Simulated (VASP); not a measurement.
Method: r2SCAN meta-GGA, VASP's PBE PAW potentials (set 64) (plane waves; VASP).

Input for VASP

KPOINTS_OPT:
```
k-points along high-symmetry lines
6
Line-mode
Reciprocal
  0.000000   0.000000   0.000000 ! GAMMA
  0.500000   0.000000   0.000000 ! M

  0.500000   0.000000   0.000000 ! M
  0.333333   0.333333   0.000000 ! K

  0.333333   0.333333   0.000000 ! K
  0.000000   0.000000   0.000000 ! GAMMA

  0.000000   0.000000   0.000000 ! GAMMA
  0.000000   0.000000   0.500000 ! A

  0.000000   0.000000   0.500000 ! A
  0.500000   0.000000   0.500000 ! L

  0.500000   0.000000   0.500000 ! L
  0.333333   0.333333   0.500000 ! H

  0.333333   0.333333   0.500000 ! H
  0.000000   0.000000   0.500000 ! A

  0.500000   0.000000   0.500000 ! L
  0.500000   0.000000   0.000000 ! M

  0.333333   0.333333   0.500000 ! H
  0.333333   0.333333   0.000000 ! K
```

### KPOINTS
```
kpoints
0
G
  8 8 4
```

File POSCAR:
```
Y2SO2
1
    3.7919297135     0.0000000000     0.0000000000
   -1.8959648567     3.2839070081     0.0000000000
    0.0000000000     0.0000000000     6.5961998266
Y S O
2 1 2
Direct
  0.6666670000   0.3333330000   0.7173418166
  0.3333330000   0.6666670000   0.2826581834
  0.0000000000   0.0000000000   0.0000000000
  0.3333330000   0.6666670000   0.6296467467
  0.6666670000   0.3333330000   0.3703532533
```

**INCAR**
```
ALGO = Normal   # blocked Davidson
LWAVE = .FALSE.
ENCUT = 520
LEFG = .TRUE.
ISMEAR = -5
LASPH = .TRUE.   # aspherical one-centre terms
EDIFF = 1E-7
LMIXTAU = .TRUE.
ISIF = 2   # forces and stress, cell fixed
LMAXMIX = 4
NEDOS = 601   # DOS grid
METAGGA = R2SCAN
SYSTEM = Y2SO2
LORBIT = 11
LCHARG = .FALSE.
LREAL = .FALSE.   # projection in real space or not
NELM = 100   # most electronic steps
PREC = Accurate
```

POTCAR, in this order: Y_sv S O (PBE.64 set). Program: vasp_std.

What will the output report for the number of irreducible k-points (NKPTS), number of bands (NBANDS), largest plane-wave count, number of space-group operations, FFT grid (NGX, NGY, NGZ)?

```
Item                                          Result
--------------------------------------  ------------
number of irreducible k-points (NKPTS)            35
number of bands (NBANDS)                          24
largest plane-wave count                        2251
number of space-group operations                  12
FFT grid (NGX, NGY, NGZ)                28 × 28 × 50
```

The structure comes from a computed database's Y2SO2 entry (P-3m1); how it stands against other phases isn't given here. It was relaxed first.
